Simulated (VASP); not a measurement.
**A VASP 6.6.1 single-point calculation on SnI2**

INCAR

```
LCHARG = .FALSE.
AMIX = 0.2
NSW = 0
NELM = 72
MAGMOM = 3 3 -3
ISPIN = 2
ENCUT = 520
PREC = Accurate
GGA = PE
LWAVE = .FALSE.
BMIX = 0.0001
LREAL = .FALSE.
NBANDS = 21
LASPH = .TRUE.
ISMEAR = 2
ISIF = 2
SIGMA = 0.2
EDIFF = 1E-7
IBRION = -1
```

KPOINTS

```
KPOINTS created by Atomic Simulation Environment
0
Gamma
6 6 6
0 0 0
```

POSCAR

```
Sn I
 1.0000000000000000
    -0.0000000000000000    3.9144023983881313    3.9144023983881313
     3.9144023983881313    0.0000000000000000    3.9144023983881313
     3.9144023983881313    3.9144023983881313   -0.0000000000000000
 Sn  I
   1   2
Cartesian
 -0.0000000000000000  0.0000000000000000  0.0000000000000000
  1.9572011991940657  1.9572011991940657  1.9572011991940657
  5.8716035975821965  5.8716035975821974  5.8716035975821974
```

The recommended PBE PAW datasets give the neutral cell 28 valence electrons.

Command

```
mpirun -np 1 vasp_std
```

OSZICAR

```
N       E                     dE             d eps       ncg     rms          rms(c)
DAV:   1     0.213490565124E+03    0.21349E+03   -0.11873E+04  1354   0.129E+03
DAV:   2     0.212525370209E+02   -0.19224E+03   -0.18423E+03  1428   0.335E+02
DAV:   3    -0.360000704904E+01   -0.24853E+02   -0.24027E+02  1646   0.109E+02
DAV:   4    -0.468727783463E+01   -0.10873E+01   -0.10851E+01  1576   0.238E+01
DAV:   5    -0.472822430409E+01   -0.40946E-01   -0.40945E-01  1793   0.493E+00    0.181E+01
DAV:   6    -0.784356965379E+01   -0.31153E+01   -0.10251E+00  1583   0.625E+00    0.510E+00
DAV:   7    -0.802356118475E+01   -0.17999E+00   -0.64454E-01  1620   0.365E+00    0.222E+00
DAV:   8    -0.802882875586E+01   -0.52676E-02   -0.13861E-01  1590   0.168E+00    0.161E+00
DAV:   9    -0.803100593009E+01   -0.21772E-02   -0.60003E-03  1590   0.492E-01    0.112E+00
DAV:  10    -0.803289540577E+01   -0.18895E-02   -0.50882E-03  1444   0.654E-01    0.544E-01
DAV:  11    -0.803328546582E+01   -0.39006E-03   -0.54457E-04  1604   0.140E-01    0.171E-01
DAV:  12    -0.803330779908E+01   -0.22333E-04   -0.42309E-04  1563   0.905E-02    0.611E-02
DAV:  13    -0.803332683468E+01   -0.19036E-04   -0.36624E-05  1569   0.391E-02    0.476E-02
DAV:  14    -0.803332481765E+01    0.20170E-05   -0.10094E-05  1767   0.325E-02    0.153E-02
DAV:  15    -0.803332643881E+01   -0.16212E-05   -0.31065E-06  1554   0.980E-03    0.769E-03
DAV:  16    -0.803332652534E+01   -0.86529E-07   -0.57021E-07  1614   0.611E-03
   1 F= -.80333265E+01 E0= -.80333502E+01  d E =0.946470E-04  mag=    -0.0000
```

Standard output (part)

```
POSCAR found type information on POSCAR SnI
 POSCAR found :  2 types and       3 ions
 LDA part: xc-table for (Slater+PW92), standard interpolation
 POSCAR, INCAR and KPOINTS ok, starting setup
 WAVECAR not read
 entering main loop
```

It converged. Results: pressure 0.3 GPa; magnetic moment of the cell 0.00 μB.

On sound settings PBE gives a gap of 1.50 eV on its mesh and a pressure of 0.3 GPa for the intended cell.

The run took about 1.8 min on one core of a shared host (Intel Xeon Platinum 8488C) and held 0.34 GiB at most.
